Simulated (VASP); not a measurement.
Method: PBEsol GGA, VASP's PBE PAW potentials (set 64) (plane waves; VASP).

Input for VASP

### POSCAR
```
InN
1
    0.0000000000     2.4945657295     2.4945657295
    2.4945657295     0.0000000000     2.4945657295
    2.4945657295     2.4945657295    -0.0000000000
In N
1 1
Direct
  0.0000000000   0.0000000000   0.0000000000
  0.2500000000   0.2500000000   0.2500000000
```

**INCAR**
```
ISIF = 3
SIGMA = 0.1   ! width (eV)
ENCUT = 520   ! plane-wave cut-off (eV)
LCHARG = .FALSE.
LREAL = .FALSE.   ! projection in real space or not
EDIFF = 1E-6   ! SCF stop (eV)
LASPH = .TRUE.   ! aspherical one-centre terms
NELM = 100
ALGO = Normal   ! blocked Davidson
IBRION = 2   ! conjugate gradients
PREC = Accurate
GGA = PS   ! PBEsol
LMAXMIX = 4
EDIFFG = -0.01   ! ionic stop
ISMEAR = 1   ! Methfessel-Paxton
NSW = 60   ! most ionic steps
SYSTEM = InN
LWAVE = .FALSE.
```

### KPOINTS
```
Automatic
0
Gamma
11 11 11
```

POTCAR, in this order: In_d N (PBE.64 set). Program: vasp_std.

Unless said otherwise, spin-orbit coupling is left out, though it shifts the bands of the heavy elements here.

Question: What does the run give for the energy per atom (σ→0), band gap (on the k-mesh)?

Answer: 
The energy per atom (σ→0) is -5.779 eV/atom and the band gap (on the k-mesh) is none (metal, semimetal or under 0.01 eV).

OSZICAR:
```
...
DAV:   7    -0.115817126347E+02    0.30125E-01   -0.51016E-01  1469   0.866E+00    0.216E+00
DAV:   8    -0.115615125071E+02    0.20200E-01   -0.89638E-02  1756   0.283E+00    0.554E-01
DAV:   9    -0.115571006196E+02    0.44119E-02   -0.77034E-03  2375   0.187E+00    0.203E-01
DAV:  10    -0.115573155926E+02   -0.21497E-03   -0.10159E-03  1536   0.325E-01    0.660E-02
DAV:  11    -0.115573176068E+02   -0.20142E-05   -0.34515E-05  2185   0.788E-02    0.143E-02
DAV:  12    -0.115573173133E+02    0.29352E-06   -0.17140E-05  1756   0.481E-02    0.106E-02
DAV:  13    -0.115573164818E+02    0.83149E-06   -0.19327E-06  1123   0.274E-02
   1 F= -.11557316E+02 E0= -.11557358E+02  d E =-.115573E+02
```

The compound is InN in the zinc blende structure, a metastable form; wurtzite is the usual one. It was relaxed first. The start is the result of an earlier pass.
